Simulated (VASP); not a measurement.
# Cs3Bi (P1) in VASP: settings compared

Aim: see how the results for Cs3Bi move with the level of theory and the settings. Levels: PBEsol, r2SCAN. Tasks: single point.

All numbers are computed with VASP 6.6.1; they aren't measurements. Logs are shortened: lines on timing, memory, paths and dates and some standing lists are left out, and cuts for length are marked.

**1. The cell of the first run**

The typed cell holds 4 atoms: a = 6.607 Å, b = 6.607 Å, c = 6.607 Å, α = 60.00°, β = 60.00°, γ = 60.00°.

**2. Single point, PBEsol**

Input file INCAR:

```
SYSTEM = Cs3Bi
  ALGO = Normal
  EDIFF = 1E-7
  ENCUT = 520
  GGA = PS
  ISIF = 2
  ISMEAR = -1
  LASPH = .True.
  LCHARG = .True.
  LELF = .True.
  LREAL = .False.
  LVHAR = .True.
  LWAVE = .False.
  NBANDS = 29
  NELM = 100
  PREC = Accurate
  SIGMA = 0.069
```

Input file KPOINTS:

```
k-points
0
Gamma
  2 2 2
  0 0 0
```

Input file POSCAR:

```
Cs3Bi
1.0
    0.0000000000      4.6716510000      4.6716510000
    4.6716510000      0.0000000000      4.6716510000
    4.6716510000      4.6716510000      0.0000000000
Cs Bi
3 1
Direct
    0.2351482377      0.2636612838      0.2557675006
    0.7419811540      0.7420500804      0.7559864810
    0.5046152848      0.5014904795      0.4940710468
    0.0101085248     -0.0015143469     -0.0028778905
```

Potentials or basis: VASP PAW PBE potentials, release 64 (Cs_sv, Bi_d).

Run with:

```bash
$ cat potpaw_PBE.64/Cs_sv/POTCAR potpaw_PBE.64/Bi_d/POTCAR > POTCAR
$ mpirun -np 1 vasp_std > vasp.out
```

OUTCAR:

```text
SYSTEM = Cs3Bi
   EDIFF = 1E-7
   ENCUT = 520
   GGA = PS
   ISIF = 2
   ISMEAR = -1
   LASPH = .True.
   LREAL = .False.
   NELM = 100
   PREC = Accurate

 ion  position               nearest neighbor table
   1  0.235  0.264  0.256-
   2  0.742  0.742  0.756-
   3  0.505  0.501  0.494-
   4  0.010  0.998  0.997-

  LATTYP: Found a face centered cubic cell.
 ALAT       =     9.3433020000

  Lattice vectors:

 A1 = (   0.0000000000,   4.6716510000,   4.6716510000)
 A2 = (   4.6716510000,   0.0000000000,   4.6716510000)
 A3 = (   4.6716510000,   4.6716510000,   0.0000000000)

Analysis of symmetry for initial positions (statically):
=====================================================================
 Subroutine PRICEL returns:
 Original cell was already a primitive cell.

 Routine SETGRP: Setting up the symmetry group for a
 face centered cubic supercell.

 Subroutine GETGRP returns: Found  1 space group operations
 (whereof  1 operations were pure point group operations)
 out of a pool of 48 trial point group operations.

The static configuration has the point symmetry C_1 .

Analysis of symmetry for dynamics (positions and initial velocities):
=====================================================================
 Subroutine PRICEL returns:
 Original cell was already a primitive cell.

 Routine SETGRP: Setting up the symmetry group for a
 face centered cubic supercell.

 Subroutine GETGRP returns: Found  1 space group operations
 (whereof  1 operations were pure point group operations)
 out of a pool of 48 trial point group operations.

The dynamic configuration has the point symmetry C_1 .

 Subroutine INISYM returns: Found  1 space group operations
 (whereof  1 operations are pure point group operations),
 and found     1 'primitive' translations

----------------------------------------------------------------------------------------

                                     Primitive cell

  volume of cell :     203.9112

  direct lattice vectors                    reciprocal lattice vectors
     0.000000000  4.671651000  4.671651000    -0.107028543  0.107028543  0.107028543
     4.671651000  0.000000000  4.671651000     0.107028543 -0.107028543  0.107028543
     4.671651000  4.671651000  0.000000000     0.107028543  0.107028543 -0.107028543

  length of vectors
     6.606712203  6.606712203  6.606712203     0.185378874  0.185378874  0.185378874

  position of ions in fractional coordinates (direct lattice)
     0.235148238  0.263661284  0.255767501
     0.741981154  0.742050080  0.755986481
     0.504615285  0.501490479  0.494071047
     0.010108525  0.998485653  0.997122109

  ion indices of the primitive-cell ions
   primitive index   ion index
                 1           1
                 2           2
                 3           3
                 4           4

----------------------------------------------------------------------------------------

 KPOINTS: k-points

Automatic generation of k-mesh.
 Grid dimensions read from file:
 generate k-points for:    2    2    2

 Generating k-lattice:

  Cartesian coordinates                     Fractional coordinates (reciprocal lattice)
    -0.053514272  0.053514272  0.053514272     0.500000000  0.000000000  0.000000000
     0.053514272 -0.053514272  0.053514272     0.000000000  0.500000000  0.000000000
     0.053514272  0.053514272 -0.053514272     0.000000000  0.000000000  0.500000000

  Length of vectors
     0.092689437  0.092689437  0.092689437

  Shift w.r.t. Gamma in fractional coordinates (k-lattice)
     0.000000000  0.000000000  0.000000000

 Subroutine IBZKPT returns following result:
 ===========================================

 Found      8 irreducible k-points:

 Following reciprocal coordinates:
            Coordinates               Weight
  0.000000  0.000000  0.000000      1.000000
  0.500000  0.000000  0.000000      1.000000
  0.000000  0.500000  0.000000      1.000000
  0.000000  0.000000  0.500000      1.000000
  0.500000  0.500000  0.500000      1.000000
  0.500000  0.500000  0.000000      1.000000
  0.000000  0.500000  0.500000      1.000000
  0.500000  0.000000  0.500000      1.000000
   k-points           NKPTS =      8   k-points in BZ     NKDIM =      8   number of bands    NBANDS=     29
   number of dos      NEDOS =    301   number of ions     NIONS =      4
   total plane-waves  NPLWV = 125000
   dimension x,y,z NGX =    50 NGY =   50 NGZ =   50
   dimension x,y,z NGXF=   100 NGYF=  100 NGZF=  100
   ions per type =               3   1
   NGX,Y,Z   is equivalent  to a cutoff of  12.58, 12.58, 12.58 a.u.
   NGXF,Y,Z  is equivalent  to a cutoff of  25.16, 25.16, 25.16 a.u.
 SYSTEM =  Cs3Bi
   PREC   = accura    normal or accurate (medium, high low for compatibility)
   ISTART =      0    job   : 0-new  1-cont  2-samecut
   ICHARG =      2    charge: 1-file 2-atom 10-const
   ISPIN  =      1    spin polarized calculation?
   LNONCOLLINEAR =      F non collinear calculations
   LSORBIT =      F    spin-orbit coupling
   LASPH  =      T    aspherical Exc in radial PAW
   ENCUT  =  520.0 eV  38.22 Ry    6.18 a.u.  12.28 12.28 12.28*2*pi/ulx,y,z
   NELM   =    100;   NELMIN=  2; NELMDL= -5     # of ELM steps
   EDIFF  = 0.1E-06   stopping-criterion for ELM
   LREAL  =      F    real-space projection
   EDIFFG = 0.1E-05   stopping-criterion for IOM
   NSW    =      0    number of steps for IOM
   IBRION =     -1    ionic relax: 0-MD 1-quasi-New 2-CG
   NFREE  =      0    steps in history (QN), initial steepest desc. (CG)
   ISIF   =      2    stress and relaxation
   ISYM   =      2    0-nonsym 1-usesym 2-fastsym
   POTIM  = 0.5000    time-step for ionic-motion
   TEBEG  =    0.0;   TEEND  =   0.0 temperature during run
   PSTRESS=    0.0 pullay stress
   NELECT =      42.0000    total number of electrons
   NUPDOWN=      -1.0000    fix difference up-down
   EMIN   =  10.00;   EMAX   =-10.00  energy-range for DOS
   EFERMI =   0.00;   METHOD = LEGACY
   ISMEAR =    -1;   SIGMA  =   0.07  broadening in eV -4-tet -1-fermi 0-gaus
   EFERMI_NEDOS =   21; number of points for ismear=-14 and -15
   IALGO  =     38    algorithm
   IMIX   =      4    mixing-type and parameters
     AMIX     =   0.40;   BMIX     =  1.00
     AMIX_MAG =   1.60;   BMIX_MAG =  1.00
  volume/ion in A,a.u.               =      50.98       344.02
  Fermi-wavevector in a.u.,A,eV,Ry     =   0.966817  1.827019 12.717839  0.934735
  Thomas-Fermi vector in A             =   2.096650
   LORBIT       =      0    0 simple, 1 ext, 2 COOP (PROOUT), +10 PAW based schemes
   GGA     = PS    functional components
   LHFCALC =     F    Hartree Fock is set to
   AEXX    =    0.0000 exact exchange contribution
   IVDW    =     0    specifies the selected vdW correction
   LEPSILON=     F    determine dielectric tensor
   LRPA    =     F    only Hartree local field effects (RPA)
 non-spin polarized calculation
  energy-cutoff  :      520.00
  volume of cell :      203.91
 maximum number of plane-waves:      5577
 NGX is ok and might be reduce to    50
   NGX = 25   NGY = 25   NGZ = 25

 number of electron      42.0000000 magnetization

 Free energy of the ion-electron system (eV)
  ---------------------------------------------------
  ext. energy  EPLUGINS =         0.00000000
  ---------------------------------------------------
  free energy    TOTEN  =        -8.35301672 eV

  energy without entropy =       -8.31566241  energy(sigma->0) =       -8.33433957

 E-fermi :   2.6375     XC(G=0):  -8.0177

 val. band max:        2.4621605912   @ k =   0.5000   0.5000   0.0000
 cond. band min:       2.6642474102   @ k =   0.0000   0.0000   0.0000
 fundamental gap:      0.2020868190
 Fermi energy:         2.6374861871

 k-point     1 :       0.0000    0.0000    0.0000
  band No.  band energies     occupation
      1     -21.0715      2.00000
      2     -20.1905      2.00000
      3     -20.1545      2.00000
      4     -18.4008      2.00000
      5     -18.4001      2.00000
      6     -18.3975      2.00000
[... 21 lines left out ...]
     28       7.2347      0.00000
     29       7.2470      0.00000

 k-point     2 :       0.5000    0.0000    0.0000
  band No.  band energies     occupation
      1     -21.0600      2.00000
      2     -20.1839      2.00000
      3     -20.1756      2.00000
      4     -18.4005      2.00000
      5     -18.3995      2.00000
      6     -18.3972      2.00000
[... 21 lines left out ...]
     28       5.7808      0.00000
     29       6.1360      0.00000

 k-point     3 :       0.0000    0.5000    0.0000
  band No.  band energies     occupation
      1     -21.0614      2.00000
      2     -20.1798      2.00000
      3     -20.1777      2.00000
      4     -18.4007      2.00000
      5     -18.4001      2.00000
      6     -18.3963      2.00000
[... 21 lines left out ...]
     28       5.7216      0.00000
     29       6.0536      0.00000

 k-point     4 :       0.0000    0.0000    0.5000
  band No.  band energies     occupation
      1     -21.0603      2.00000
      2     -20.1825      2.00000
      3     -20.1766      2.00000
      4     -18.4007      2.00000
      5     -18.3995      2.00000
      6     -18.3969      2.00000
[... 21 lines left out ...]
     28       5.7757      0.00000
     29       6.1162      0.00000

 k-point     5 :       0.5000    0.5000    0.5000
  band No.  band energies     occupation
      1     -21.0596      2.00000
      2     -20.1857      2.00000
      3     -20.1744      2.00000
      4     -18.4003      2.00000
      5     -18.3996      2.00000
      6     -18.3972      2.00000
[... 21 lines left out ...]
     28       5.8306      0.00000
     29       6.2233      0.00000

 k-point     6 :       0.5000    0.5000    0.0000
  band No.  band energies     occupation
      1     -21.0568      2.00000
      2     -20.1906      2.00000
      3     -20.1728      2.00000
      4     -18.4003      2.00000
      5     -18.3997      2.00000
      6     -18.3966      2.00000
[... 21 lines left out ...]
     28       5.3444      0.00000
     29       6.7989      0.00000

 k-point     7 :       0.0000    0.5000    0.5000
  band No.  band energies     occupation
      1     -21.0568      2.00000
      2     -20.1904      2.00000
      3     -20.1731      2.00000
      4     -18.4006      2.00000
      5     -18.3992      2.00000
      6     -18.3969      2.00000
[... 21 lines left out ...]
     28       5.3290      0.00000
     29       6.7771      0.00000

 k-point     8 :       0.5000    0.0000    0.5000
  band No.  band energies     occupation
      1     -21.0566      2.00000
      2     -20.1911      2.00000
      3     -20.1726      2.00000
      4     -18.4002      2.00000
      5     -18.3999      2.00000
      6     -18.3965      2.00000
[... 21 lines left out ...]
     28       5.3294      0.00000
     29       6.7620      0.00000

------------------------ aborting loop because EDIFF is reached ----------------------------------------

  FORCE on cell =-STRESS in cart. coord.  units (eV):
  Direction    XX          YY          ZZ          XY          YZ          ZX
  --------------------------------------------------------------------------------------
  -------------------------------------------------------------------------------------
  Total       -0.2079273     -0.1947052     -0.2127510      0.0208969      0.0716338     -0.0357897
  in kB       -1.6337326     -1.5298430     -1.6716332      0.1641921      0.5628433     -0.2812082
  external PRESSURE =      -1.6117363 kB  Pullay stress =       0.0000000 kB

 VOLUME and BASIS-vectors are now :
 -----------------------------------------------------------------------------
  energy-cutoff  :      520.00
  volume of cell :      203.91
      direct lattice vectors                 reciprocal lattice vectors
     0.000000000  4.671651000  4.671651000    -0.107028543  0.107028543  0.107028543
     4.671651000  0.000000000  4.671651000     0.107028543 -0.107028543  0.107028543
     4.671651000  4.671651000  0.000000000     0.107028543  0.107028543 -0.107028543

 POSITION                                       TOTAL-FORCE (eV/Angst)
 -----------------------------------------------------------------------------------
      2.42659      2.29339      2.33026        -0.113026      0.051626      0.004803
      6.99830      6.99798      6.93288         0.012784      0.008994      0.105827
      4.65092      4.66551      4.70017         0.050089     -0.037671     -0.064437
      9.32278      4.70543      4.71180         0.050153     -0.022949     -0.046193
 -----------------------------------------------------------------------------------
    total drift:                                0.000224      0.000217      0.000007

  FREE ENERGIE OF THE ION-ELECTRON SYSTEM (eV)
  ---------------------------------------------------
  free  energy   TOTEN  =        -8.3530167221 eV

  energy  without entropy=       -8.3156624081  energy(sigma->0) =       -8.33433957
```

Wall time 73 s (1 thread of Intel Xeon Platinum 8488C (Sapphire Rapids), shared host); peak memory 0.34 GiB.

What came out:

```yaml
Free_energy: -8.3530 eV
Pressure: -0.2 GPa
Largest_force: 0.124 eV/Å
```

Forces on the atoms (eV/Å):
```
Cs  -0.113  0.052  0.005
Cs   0.013  0.009  0.106
Cs   0.050 -0.038 -0.064
Bi   0.050 -0.023 -0.046
```

Stress tensor (GPa, compression positive):
```
-0.16  0.02 -0.03
 0.02 -0.15  0.06
-0.03  0.06 -0.17
```

Caveat: the k points lie up to 0.58 Å⁻¹ apart; the atoms stand as in a frame of molecular dynamics; the PAW data sets were made with another functional, which shifts forces and pressure a little; spin-orbit coupling is left out, which moves the levels of the heavy elements.

(Continued in part 2 of 2.)
